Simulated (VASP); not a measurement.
# Al27N26 (a cell with a defect) in VASP: single point with HSE06

Aim: the single point of Al27N26 (a cell with a defect) with HSE06.

Everything below comes from runs of VASP 6.6.1. Logs are shortened: lines on timing, memory, paths and dates and some standing lists are left out, and cuts for length are marked.

### 1 The cell of the first run

The cell holds a defect, 53 atoms: a = 9.339 Å, b = 9.339 Å, c = 9.339 Å, α = 60.00°, β = 60.00°, γ = 60.00°.

### 2 Single point, HSE06, collinear spin, zero start

Input file POSCAR:

```
Al27N26
1.0
    0.0000000000      6.6037493700      6.6037493700
    6.6037493700      0.0000000000      6.6037493700
    6.6037493700      6.6037493700      0.0000000000
Al N
27 26
Direct
    0.0000229895      0.0002409422     -0.0004540427
    0.0019192569      0.0021372960      0.3315216240
    0.0000229704      0.0002409794      0.6672897858
    0.0019193902      0.3322165877      0.0014421148
    0.0019189896      0.3322167112      0.3315215928
   -0.0011081345      0.3324562742      0.6678756914
    0.0000229996      0.6679848380     -0.0004540707
   -0.0011080866      0.6685707554      0.3317612447
   -0.0011081018      0.6685707265      0.6678757601
    0.3319986683      0.0021373227      0.0014421052
    0.3319986424      0.0021371028      0.3315215988
    0.3322383143     -0.0008900494      0.6678756083
    0.3319986344      0.3322166606      0.0014418815
    0.3222161126      0.3224341766      0.3217388582
    0.3222163110      0.3224343232      0.7007095770
    0.3322383487      0.6685708032     -0.0015852106
    0.3222162117      0.7014049920      0.3217391899
    0.3322382825      0.6685707555      0.6678756891
    0.6677667644      0.0002409783     -0.0004540502
    0.6683528260     -0.0008900616      0.3317611391
    0.6683528551     -0.0008901066      0.6678756629
    0.6683527663      0.3324563485     -0.0015852134
    0.7011870007      0.3224342377      0.3217391112
    0.6683527287      0.3324562911      0.6678756819
    0.6683527863      0.6685707786     -0.0015851461
    0.6683527287      0.6685707712      0.3317612092
    0.6669589200      0.6671769797      0.6664817641
    0.0831107173      0.0833288118      0.0826337407
    0.0831107928      0.0833288323      0.4180262900
    0.0836237412      0.0838417602      0.7498170374
    0.0831107542      0.4187214304      0.0826336921
    0.0820124481      0.4183325132      0.4176373429
    0.0820123927      0.4183325217      0.7491172624
    0.0836237059      0.7505121629      0.0831466421
    0.0820124485      0.7498123205      0.4176374377
    0.0836238020      0.7505121169      0.7498169976
    0.4185033769      0.0833289502      0.0826336653
    0.4181144075      0.0822306414      0.4176373943
    0.4181144272      0.0822303612      0.7491173885
    0.4181144324      0.4183325273      0.0815353298
    0.4181144556      0.4183325092      0.7491170697
    0.4181144322      0.7498123582      0.0815354295
    0.4181145012      0.7498125032      0.4176372917
    0.4169364954      0.7505177235      0.7498226266
    0.7502940848      0.0838417632      0.0831467406
    0.7495943156      0.0822304434      0.4176374820
    0.7502940746      0.0838417925      0.7498170260
    0.7495942574      0.4183324877      0.0815353887
    0.7495943451      0.4183324922      0.4176373585
    0.7502997580      0.4171544137      0.7498226608
    0.7502940838      0.7505121674      0.0831466457
    0.7502997009      0.7505177591      0.4164594160
    0.7502997669      0.7505177350      0.7498227132
```

Input file INCAR.step1:

```
PREC = Accurate
ENCUT = 520
EDIFF = 1E-5
ISMEAR = -1
SIGMA = 0.01
LREAL = Auto
LASPH = T
NELM = 150
ALGO = Normal
ISIF = 2
LWAVE = T
LCHARG = F
ISPIN = 2
MAGMOM = 0 0 0 0 0 0 0 0 0 0 0 0 0 0 0 0 0 0 0 0 0 0 0 0 0 0 0 0 0 0 0 0 0 0 0 0 0 0 0 0 0 0 0 0 0 0 0 0 0 0 0 0 0
LORBIT = 11
NUPDOWN = 0.0
NBANDS = 142
GGA = PE
NELECT = 210.0
LUSENCCL = F
```

Input file INCAR.step2:

```
PREC = Accurate
ENCUT = 520
EDIFF = 1E-6
ISMEAR = -1
SIGMA = 0.01
LREAL = Auto
LASPH = T
NELM = 150
ALGO = Normal
ISIF = 2
LWAVE = F
LCHARG = F
ISPIN = 2
MAGMOM = 0 0 0 0 0 0 0 0 0 0 0 0 0 0 0 0 0 0 0 0 0 0 0 0 0 0 0 0 0 0 0 0 0 0 0 0 0 0 0 0 0 0 0 0 0 0 0 0 0 0 0 0 0
LORBIT = 11
NUPDOWN = 0.0
GGA = PE
LHFCALC = T
HFSCREEN = 0.2079
PRECFOCK = Fast
NBANDS = 142
ISTART = 1
NELECT = 210.0
LUSENCCL = F
```

Input file KPOINTS:

```
Automatic mesh
0
Gamma
  1 1 1
```

Potentials or basis: VASP PAW PBE potentials, release 64 (Al, N).

Launch:

```console
> cat potpaw_PBE.64/Al/POTCAR potpaw_PBE.64/N/POTCAR > POTCAR
> cp INCAR.step1 INCAR
> mpirun -np 1 vasp_gam > vasp.out
> cp INCAR.step2 INCAR
> mpirun -np 1 vasp_gam > vasp.out
```

OUTCAR:

```text
PREC = Accurate
   ENCUT = 520
   EDIFF = 1E-6
   ISMEAR = -1
   LREAL = Auto
   LASPH = T
   NELM = 150
   ISIF = 2
   ISPIN = 2
   LORBIT = 11
   NUPDOWN = 0.0
   GGA = PE
   LHFCALC = T
   HFSCREEN = 0.2079
   PRECFOCK = Fast
   ISTART = 1
   NELECT = 210.0

 ion  position               nearest neighbor table
   1  0.000  0.000  1.000-  28 1.90  34 1.90  45 1.90  30 1.90  20 3.10   8 3.10  16 3.10   6 3.10
                            22 3.10  12 3.10   7 3.10   3 3.10  19 3.10   4 3.12  10 3.12   2 3.12
   2  0.002  0.002  0.332-  29 1.90  28 1.90  46 1.92  35 1.92  23 2.90  17 2.90   5 3.08  11 3.08
                             4 3.08  10 3.08   3 3.12   1 3.12  21 3.13  20 3.13   9 3.13   8 3.13
   3  0.000  0.000  0.667-  29 1.90  30 1.90  36 1.90  47 1.90   6 3.10  21 3.10  12 3.10  18 3.10
                            24 3.10   9 3.10   7 3.10   1 3.10  19 3.10   2 3.12  11 3.12   5 3.12
   4  0.002  0.332  0.001-  28 1.90  31 1.90  33 1.92  48 1.92  23 2.90  15 2.90  13 3.08  10 3.08
                             5 3.08   2 3.08   1 3.12   7 3.12   9 3.13   6 3.13  25 3.13  22 3.13
   5  0.002  0.332  0.332-  29 1.90  31 1.90  49 1.92  32 1.92  23 2.90  14 2.90   2 3.08   4 3.08
                            11 3.08  13 3.08   7 3.12   3 3.12  26 3.13  24 3.13   6 3.13   8 3.13
   6  0.999  0.332  0.668-  50 1.90  30 1.90  33 1.91  32 1.91  22 3.09  24 3.09   3 3.10   1 3.10
                            27 3.11  12 3.11   5 3.13   4 3.13  15 3.14  14 3.14   8 3.14   9 3.14
   7  0.000  0.668  1.000-  31 1.90  34 1.90  51 1.90  36 1.90   8 3.10  18 3.10  16 3.10  26 3.10
                             9 3.10  25 3.10   1 3.10   3 3.10  19 3.10   5 3.12  13 3.12   4 3.12
   8  0.999  0.669  0.332-  52 1.90  34 1.90  32 1.91  35 1.91  20 3.09  26 3.09   7 3.10   1 3.10
                            27 3.11  16 3.11   5 3.13   2 3.13  17 3.14  14 3.14   6 3.14   9 3.14
   9  0.999  0.669  0.668-  53 1.90  36 1.90  33 1.91  35 1.91  25 3.09  21 3.09   7 3.10   3 3.10
[... 61 lines left out ...]
  52  0.750  0.751  0.416-  26 1.90  20 1.90   8 1.90  27 1.91
  53  0.750  0.751  0.750-   9 1.90  25 1.90  21 1.90  27 1.91

  LATTYP: Found a face centered cubic cell.
 ALAT       =    13.2074987400

  Lattice vectors:

 A1 = (   0.0000000000,   6.6037493700,   6.6037493700)
 A2 = (   6.6037493700,   0.0000000000,   6.6037493700)
 A3 = (   6.6037493700,   6.6037493700,   0.0000000000)

Analysis of symmetry for initial positions (statically):
=====================================================================
 Subroutine PRICEL returns:
 Original cell was already a primitive cell.

 Routine SETGRP: Setting up the symmetry group for a
 face centered cubic supercell.

 Subroutine GETGRP returns: Found 24 space group operations
 (whereof  1 operations were pure point group operations)
 out of a pool of 48 trial point group operations.

The static configuration has the point symmetry C_1 .
 The point group associated with its full space group is T_d .

Analysis of symmetry for dynamics (positions and initial velocities):
=====================================================================
 Subroutine PRICEL returns:
 Original cell was already a primitive cell.

 Routine SETGRP: Setting up the symmetry group for a
 face centered cubic supercell.

 Subroutine GETGRP returns: Found 24 space group operations
 (whereof  1 operations were pure point group operations)
 out of a pool of 48 trial point group operations.

The dynamic configuration has the point symmetry C_1 .
 The point group associated with its full space group is T_d .

Analysis of structural, dynamic, and magnetic symmetry:
=====================================================================
 Subroutine PRICEL returns:
 Original cell was already a primitive cell.

 Routine SETGRP: Setting up the symmetry group for a
 face centered cubic supercell.

 Subroutine GETGRP returns: Found 24 space group operations
[... 183 lines left out ...]
   LREAL  =      T    real-space projection
   EDIFFG = 0.1E-04   stopping-criterion for IOM
   NSW    =      0    number of steps for IOM
   IBRION =     -1    ionic relax: 0-MD 1-quasi-New 2-CG
   NFREE  =      0    steps in history (QN), initial steepest desc. (CG)
   ISIF   =      2    stress and relaxation
   ISYM   =      3    0-nonsym 1-usesym 2-fastsym
   POTIM  = 0.5000    time-step for ionic-motion
   TEBEG  =    0.0;   TEEND  =   0.0 temperature during run
   PSTRESS=    0.0 pullay stress
   NELECT =     210.0000    total number of electrons
   NUPDOWN=       0.0000    fix difference up-down
   EMIN   =  10.00;   EMAX   =-10.00  energy-range for DOS
   EFERMI =   0.00;   METHOD = LEGACY
   ISMEAR =    -1;   SIGMA  =   0.01  broadening in eV -4-tet -1-fermi 0-gaus
   EFERMI_NEDOS =   21; number of points for ismear=-14 and -15
   IALGO  =     38    algorithm
   IMIX   =      1    mixing-type and parameters
     AMIX     =   0.40;   BMIX     =  1.00
     AMIX_MAG =   1.60;   BMIX_MAG =  1.00
  volume/ion in A,a.u.               =      10.87        73.34
  Fermi-wavevector in a.u.,A,eV,Ry     =   1.169537  2.210105 18.610282  1.367817
  Thomas-Fermi vector in A             =   2.306008
   LORBIT       =     11    0 simple, 1 ext, 2 COOP (PROOUT), +10 PAW based schemes
   GGA     = PE    functional components
   LHFCALC =     T    Hartree Fock is set to
   PRECFOCK=fast      Normal, Fast or Accurate (Low or Medium for compatibility)
   ENCUT4O =  -1.0   cutoff for four orbital integrals eV
   NKREDX  =     1    reduce k-point grid by
   NKREDY  =     1    reduce k-point grid by
   NKREDZ  =     1    reduce k-point grid by
   AEXX    =    0.2500 exact exchange contribution
   HFSCREEN=    0.2079 screening length (either q_TF or 0.3 A-1)
   HFSCREENC=   0.2079 screening length for correlation (either q_TF or 0.3 A-1)
   ENCUTFOCK=  -1.0 apply spherical cutoff to Coloumb kernel
   IVDW    =     0    specifies the selected vdW correction
   LEPSILON=     F    determine dielectric tensor
   LRPA    =     F    only Hartree local field effects (RPA)
 spin polarized calculation
  energy-cutoff  :      520.00
  volume of cell :      575.97
 maximum number of plane-waves:      7797
 NGX is ok and might be reduce to    70
  NGX = 36; NGY = 36; NGZ = 36

 number of electron     210.0000000 magnetization       0.0000000

 number of electron     210.0000000 magnetization      -0.0000000

 Free energy of the ion-electron system (eV)
  ---------------------------------------------------
  ext. energy  EPLUGINS =         0.00000000
  ---------------------------------------------------
  free energy    TOTEN  =      -458.31673219 eV

  energy without entropy =     -458.31673219  energy(sigma->0) =     -458.31673219

 E-fermi :   6.9670     XC(G=0):  -8.8426

 val. band max:        6.6949361014   @ k =   0.0000   0.0000   0.0000
 cond. band min:       9.9899933326   @ k =   0.0000   0.0000   0.0000
 fundamental gap:      3.2950572312
 Fermi energy:         6.9669667979

 spin component 1

 k-point     1 :       0.0000    0.0000    0.0000
  band No.  band energies     occupation
      1     -11.5679      1.00000
      2     -10.2405      1.00000
      3     -10.2405      1.00000
      4     -10.2405      1.00000
      5     -10.2119      1.00000
      6     -10.1375      1.00000
[... 109 lines left out ...]
    116      12.0945      0.00000
    117      12.0945      0.00000
 Fermi energy:         6.9669667979

 spin component 2

 k-point     1 :       0.0000    0.0000    0.0000
  band No.  band energies     occupation
      1     -11.5679      1.00000
      2     -10.2405      1.00000
      3     -10.2405      1.00000
      4     -10.2405      1.00000
      5     -10.2119      1.00000
      6     -10.1375      1.00000
[... 109 lines left out ...]
    116      12.0945      0.00000
    117      12.0945      0.00000
 [bands above 117 left out]

------------------------ aborting loop because EDIFF is reached ----------------------------------------

  FORCE on cell =-STRESS in cart. coord.  units (eV):
  Direction    XX          YY          ZZ          XY          YZ          ZX
  --------------------------------------------------------------------------------------
  -------------------------------------------------------------------------------------
  Total      -22.1530235    -22.1530235    -22.1530235     -0.0000000      0.0000000     -0.0000000
  in kB      -61.6228596    -61.6228596    -61.6228596     -0.0000000      0.0000000     -0.0000000
  external PRESSURE =     -61.6228596 kB  Pullay stress =       0.0000000 kB

 VOLUME and BASIS-vectors are now :
 -----------------------------------------------------------------------------
  energy-cutoff  :      520.00
  volume of cell :      575.97
      direct lattice vectors                 reciprocal lattice vectors
     0.000000000  6.603749370  6.603749370    -0.075714563  0.075714563  0.075714563
     6.603749370  0.000000000  6.603749370     0.075714563 -0.075714563  0.075714563
     6.603749370  6.603749370  0.000000000     0.075714563  0.075714563 -0.075714563

 POSITION                                       TOTAL-FORCE (eV/Angst)
 -----------------------------------------------------------------------------------
      6.60234      6.60090      0.00174        -0.128217     -0.128217     -0.128217
      2.20340      2.20196      0.02679        -0.000000      0.000000     -0.839724
      4.40821      4.40677      0.00174         0.128217      0.128217     -0.128217
      2.20340      0.02220      2.20655        -0.000000     -0.839724      0.000000
      4.38316      2.20196      2.20655         0.839724      0.000000      0.000000
      6.60594     11.00692      8.79189        -0.042806      0.042806      0.266863
[... 45 lines left out ...]
      7.70642      7.70498      9.91102         0.009954      0.009954     -0.009954
      9.90787      9.90643      9.91102        -0.009954     -0.009954     -0.009954
 -----------------------------------------------------------------------------------
    total drift:                                0.000115      0.000320      0.000165

  FREE ENERGIE OF THE ION-ELECTRON SYSTEM (eV)
  ---------------------------------------------------
  free  energy   TOTEN  =      -458.3167321945 eV

  energy  without entropy=     -458.3167321945  energy(sigma->0) =     -458.31673219

 total charge

# of ion       s       p       d       tot
------------------------------------------
    1        0.406   0.450   0.000   0.855
    2        0.413   0.451   0.000   0.864
    3        0.406   0.450   0.000   0.855
    4        0.413   0.451   0.000   0.864
    5        0.413   0.451   0.000   0.864
    6        0.404   0.448   0.000   0.852
[... 45 lines left out ...]
   52        1.211   2.659   0.000   3.870
   53        1.211   2.659   0.000   3.870
--------------------------------------------------
tot         42.675  81.039   0.000 123.714

 magnetization (x)

# of ion       s       p       d       tot
------------------------------------------
    1       -0.000   0.000   0.000  -0.000
    2       -0.000   0.000   0.000   0.000
    3       -0.000   0.000   0.000  -0.000
    4       -0.000   0.000   0.000   0.000
    5       -0.000   0.000   0.000   0.000
    6       -0.000   0.000   0.000  -0.000
[... 45 lines left out ...]
   52        0.000  -0.000   0.000  -0.000
   53        0.000  -0.000   0.000  -0.000
--------------------------------------------------
tot         -0.000  -0.000   0.000  -0.000
```

Wall time 4 min (1 × NVIDIA H100 80GB with 1 thread of AMD EPYC 7R13 (Zen 3), shared host); peak memory 1.6 GiB.

What came out:

| Quantity | Value |
| --- | --- |
| Free energy | -458.3167 eV |
| Largest force | 2.446 eV/Å |
| Net moment | 0.00 μB per cell |
| Valence electrons inside the program's atomic spheres | Al 0.85, 0.86, 0.88 (each value once); N 3.87, 3.86 (each value once) |

Forces on the atoms (eV/Å):
```
Al  -0.128 -0.128 -0.128
Al   0.000  0.000 -0.840
Al   0.128  0.128 -0.128
Al   0.000 -0.840  0.000
Al   0.840  0.000  0.000
Al  -0.043  0.043  0.267
Al   0.128 -0.128  0.128
Al  -0.043  0.267  0.043
Al  -0.267  0.043  0.043
Al  -0.840  0.000  0.000
Al   0.000  0.840  0.000
Al   0.043 -0.043  0.267
Al   0.000  0.000  0.840
Al   1.412  1.412  1.412
Al  -1.412 -1.412  1.412
Al   0.043  0.267 -0.043
Al  -1.412  1.412 -1.412
Al  -0.267 -0.043 -0.043
Al  -0.128  0.128  0.128
Al   0.267 -0.043  0.043
Al   0.043 -0.267  0.043
Al   0.267  0.043 -0.043
Al   1.412 -1.412 -1.412
Al  -0.043 -0.267 -0.043
Al   0.043  0.043 -0.267
Al  -0.043 -0.043 -0.267
Al   0.000  0.000  0.000
N    0.270  0.270  0.270
N   -0.270 -0.270  0.270
N    0.000  0.000 -0.071
N   -0.270  0.270 -0.270
N   -0.382 -0.450 -0.450
N    0.450  0.382 -0.450
N    0.000 -0.071  0.000
N    0.450 -0.450  0.382
N    0.071  0.000  0.000
N    0.270 -0.270 -0.270
N   -0.450 -0.382 -0.450
N    0.382  0.450 -0.450
N   -0.450 -0.450 -0.382
N    0.450  0.450 -0.382
N    0.382 -0.450  0.450
N    0.450 -0.382  0.450
N   -0.010  0.010  0.010
N   -0.071  0.000  0.000
N   -0.450  0.450  0.382
N    0.000  0.071  0.000
N   -0.450  0.382  0.450
N   -0.382  0.450  0.450
N    0.010 -0.010  0.010
N    0.000  0.000  0.071
N    0.010  0.010 -0.010
N   -0.010 -0.010 -0.010
```

Caveat: the k points lie up to 0.82 Å⁻¹ apart, too coarse for converged energies, forces and pressures; the cell carries a net charge on a neutralising background, which shifts energy and pressure; the cell is charged against a uniform background, so pressure and absolute levels hang on convention; the PAW data sets were made with another functional, which shifts forces and pressure a little; the total moment is fixed, so each spin has its own Fermi level and the state may be an excited one.
